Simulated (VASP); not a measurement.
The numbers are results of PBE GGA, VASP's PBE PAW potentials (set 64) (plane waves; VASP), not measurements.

Input for VASP

File KPOINTS:
```
Automatic mesh
0
Gamma
2 4 3
0 0 0
```

### INCAR
```
LREAL  =  .FALSE.
SYSTEM  =  GeS
LMAXMIX  =  4   ! l cut-off of mixed one-centre charges
PREC  =  Accurate
ALGO  =  Normal   ! blocked Davidson
LASPH  =  .TRUE.   ! aspherical one-centre terms
LWAVE  =  .FALSE.
NELM  =  100   ! most electronic steps
LCHARG  =  .FALSE.
ISIF  =  2   ! forces and stress, cell fixed
ISMEAR  =  0   ! Gaussian
ENCUT  =  300   ! plane-wave cut-off (eV)
SIGMA  =  0.01   ! width (eV)
GGA  =  PE   ! PBE
EDIFF  =  1E-6
```

File POSCAR:
```
GeS
10.5651350
  1.0000000000   0.0000000000   0.0000000000
  0.0000000000   0.3342197710   0.0000000000
  0.0000000000   0.0000000000   0.4195561155
Ge S
4 4
Cart
  0.8722500000   0.0835549427   0.1539309432
  0.1277500000   0.2506648282   0.2656251723
  0.6277500000   0.2506648282   0.3637090009
  0.3722500000   0.0835549427   0.0558471145
  0.6548300000   0.0835549427   0.2159832927
  0.3451700000   0.2506648282   0.2035728228
  0.8451700000   0.2506648282   0.0062052349
  0.1548300000   0.0835549427   0.4133508805
```

POTCAR, in this order: Ge_d S (PBE.64 set). Program: vasp_std.

The run wrote:

File OSZICAR:
```
       N       E                     dE             d eps       ncg     rms          rms(c)
DAV:   1     0.765004827802E+03    0.76500E+03   -0.27773E+04  1432   0.272E+03
DAV:   2     0.104849368656E+03   -0.66016E+03   -0.63541E+03  1152   0.763E+02
DAV:   3    -0.284815276646E+02   -0.13333E+03   -0.12878E+03  1376   0.192E+02
DAV:   4    -0.367996339608E+02   -0.83181E+01   -0.82538E+01  1376   0.555E+01
DAV:   5    -0.370336298118E+02   -0.23400E+00   -0.23369E+00  1368   0.915E+00    0.147E+01
DAV:   6    -0.363324060020E+02    0.70122E+00   -0.14897E+00  1608   0.606E+00    0.960E+00
DAV:   7    -0.363129060549E+02    0.19500E-01   -0.70348E-01  1440   0.308E+00    0.162E+00
DAV:   8    -0.362987900369E+02    0.14116E-01   -0.95465E-02  1568   0.199E+00    0.437E-01
DAV:   9    -0.362993619317E+02   -0.57189E-03   -0.11227E-02  1304   0.544E-01    0.176E-01
DAV:  10    -0.362994054994E+02   -0.43568E-04   -0.11743E-03  1616   0.191E-01    0.788E-02
DAV:  11    -0.362994629942E+02   -0.57495E-04   -0.15025E-04  1416   0.875E-02    0.228E-02
DAV:  12    -0.362994727974E+02   -0.98032E-05   -0.13009E-05  1144   0.179E-02    0.127E-02
DAV:  13    -0.362994751474E+02   -0.23500E-05   -0.78039E-06  1048   0.136E-02    0.683E-03
DAV:  14    -0.362994750976E+02    0.49817E-07   -0.12526E-06   824   0.775E-03
   1 F= -.36299475E+02 E0= -.36299475E+02  d E =-.521927E-19
```

**OUTCAR**
```
------------------------ aborting loop because EDIFF is reached ----------------------------------------
  FORCE on cell =-STRESS in cart. coord.  units (eV):
  Direction    XX          YY          ZZ          XY          YZ          ZX
  --------------------------------------------------------------------------------------
  Total        4.7847030      6.4405568      4.3925056      0.0000000      0.0000000      0.0000000
  in kB       46.3573098     62.4002964     42.5574466      0.0000000      0.0000000      0.0000000
  external PRESSURE =      50.4383509 kB  Pullay stress =       0.0000000 kB
  volume of cell :      165.37
      direct lattice vectors                 reciprocal lattice vectors
    10.565135000  0.000000000  0.000000000     0.094650944  0.000000000  0.000000000
     0.000000000  3.531077000  0.000000000     0.000000000  0.283199715  0.000000000
     0.000000000  0.000000000  4.432667000     0.000000000  0.000000000  0.225597817
  FREE ENERGIE OF THE ION-ELECTRON SYSTEM (eV)
  ---------------------------------------------------
  free  energy   TOTEN  =       -36.2994750976 eV

  energy  without entropy=      -36.2994750976  energy(sigma->0) =      -36.29947510
```
(Selected blocks of OUTCAR.)

At this cut-off the stress carries a Pulay error, which pulls relaxed volumes low.

The structure comes from a computed database's GeS entry, a phase known from measurement. The cell was not relaxed at this level, and its volume differs by -5.9 % from the start's. The k-mesh is coarse (spacing up to 0.47 per Å, 2π included), so the numbers may not be converged in it.
